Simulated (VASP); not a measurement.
Level of theory: PBEsol GGA, VASP's PBE PAW potentials (set 64) (plane waves; VASP).

VASP ran on this input.

**KPOINTS**
```
Automatic
0
G
 13 13 10
0 0 0
```

File POSCAR:
```
Li3N
1
    1.8060453801    -3.1281626268     0.0000000000
    1.8060453801     3.1281626268     0.0000000000
    0.0000000000     0.0000000000     3.8475747633
Li N
3 1
Direct
  0.3333330000   0.6666670000   0.0000000000
  0.6666670000   0.3333330000   0.0000000000
  0.0000000000   0.0000000000   0.5000000000
  0.0000000000   0.0000000000   0.0000000000
```

### INCAR
```
SYSTEM = Li3N
PREC = Accurate
ENCUT = 520
EDIFF = 1E-7
NELM = 100
ALGO = Normal
LREAL = .FALSE.
LASPH = .TRUE.
ISMEAR = 0
SIGMA = 0.01
GGA = PS
LWAVE = .FALSE.
LCHARG = .FALSE.
LOPTICS = .TRUE.
NBANDS = 33
NEDOS = 1001
CSHIFT = 0.1
```

POTCAR, in this order: Li_sv N (PBE.64 set). Program: vasp_std.

The dielectric response may not be converged in the k-mesh; for small gaps it tends to come out too large.

Task: Predict the energy per atom (σ→0).

Result: 
The energy per atom (σ→0) is -4.031 eV/atom.

**OSZICAR**
```
...
DAV:  11    -0.161238481090E+02    0.14688E-04   -0.12939E-04 11073   0.453E-02    0.417E-02
DAV:  12    -0.161238474509E+02    0.65811E-06   -0.37128E-06 10801   0.961E-03    0.822E-03
DAV:  13    -0.161238457570E+02    0.16939E-05   -0.29819E-06 10719   0.490E-03    0.272E-03
DAV:  14    -0.161238460403E+02   -0.28324E-06   -0.18633E-07 10229   0.160E-03    0.907E-04
DAV:  15    -0.161238461647E+02   -0.12444E-06   -0.42803E-08  6191   0.564E-04    0.156E-04
DAV:  16    -0.161238461286E+02    0.36118E-07   -0.33272E-09  5579   0.198E-04
   1 F= -.16123846E+02 E0= -.16123846E+02  d E =-.697734E-13
 imaginary and real dielectric function
```

The compound is Li3N in the alpha structure. It was relaxed first.
